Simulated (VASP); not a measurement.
A convergence study with VASP on Cd (hcp): one setting is varied, all else stays as given below, so the limit is that of these other settings. The cell's lengths are 1 % over those of the tabulated start and one atom is moved, so it is off equilibrium.

```
CELL_PARAMETERS angstrom
      1.50490    -2.60656     0.00000
      1.50490     2.60656     0.00000
      0.00000     0.00000     5.67620
ATOMIC_POSITIONS crystal
  Cd 0.33333 0.66667 0.25000
  Cd 0.68680 0.35347 0.75000
```

Level of theory: PBE GGA, VASP's PBE PAW potentials (set 64) (plane waves; VASP). The tightest run used: 1000 eV cut-off, 16×16×7 Γ-centred mesh, first-order Methfessel-Paxton smearing of 0.10 eV, potentials Cd.

```csv
setting,E (eV/atom),pressure (GPa),largest force (eV/Å),plane waves
ENCUT = 150,7.7132,-583.00,0.114,195
ENCUT = 200,-0.0562,-110.05,0.034,301
ENCUT = 250,-0.7278,-10.27,0.016,412
ENCUT = 300,-0.7455,1.36,0.016,568
ENCUT = 350,-0.7433,0.55,0.017,676
ENCUT = 400,-0.7429,0.51,0.016,831
```

### Question
These are the cheaper rows. Estimate the results at ENCUT = 1000, and how far the last row shown lies from them.

### Answer

```
quantity              tightest run  last row shown is off by
--------------------  ------------  ------------------------
E (eV/atom)                -0.7434                    0.0005
pressure (GPa)                1.40                     -0.89
largest force (eV/Å)         0.016                     0.000
```

The compound is Cd in the hcp structure. The cell was not relaxed at this level, atoms are displaced from their ideal sites.
